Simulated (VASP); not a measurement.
VASP runs on Tl (hcp) share one base input (PBE GGA, plane waves, VASP's PBE PAW potentials (set 64)) and change the settings named in each case.

INCAR:
```
! general
SYSTEM   =  Tl
PREC     =  Accurate
ENCUT    =  550
LREAL    =  .FALSE.
LASPH    =  .TRUE.

! electronic loop
EDIFF    =  1E-7
NELM     =  100
ALGO     =  Normal
LMAXMIX  =  4

! smearing
ISMEAR   =  1
SIGMA    =  0.1

! functional
GGA      =  PE

! ions
ISIF     =  2

! output
LWAVE    =  .FALSE.
LCHARG   =  .FALSE.
```

KPOINTS:
```
Automatic
0
Gamma
 10 10 6
```

File POSCAR:
```
Tl
1
    1.7300000000    -2.9964480000     0.0000000000
    1.7300000000     2.9964480000     0.0000000000
    0.0000000000     0.0000000000     5.5200000000
Tl
2
Direct
  0.3333330000   0.6666670000   0.2500000000
  0.6666670000   0.3333330000   0.7500000000
```

POTCAR, in this order: Tl_d (PBE.64 set). Program: vasp_std.

| change | electronic steps |
|---|---|
| base run | 12 |
| NBANDS = 14, NEDOS = 601 | 12 |
| NBANDS = 15, NEDOS = 601 | 12 |
| NBANDS = 17, NEDOS = 601 | 12 |
| NBANDS = 21, NEDOS = 601 | 12 |
| NBANDS = 29, NEDOS = 601 | 12 |
| NBANDS = 45, NEDOS = 601 | 12 |
| NBANDS = 77, NEDOS = 601 | 13 |
| NBANDS = 141, NEDOS = 601 | 13 |

The compound is Tl in the hcp structure. The cell was not relaxed at this level.
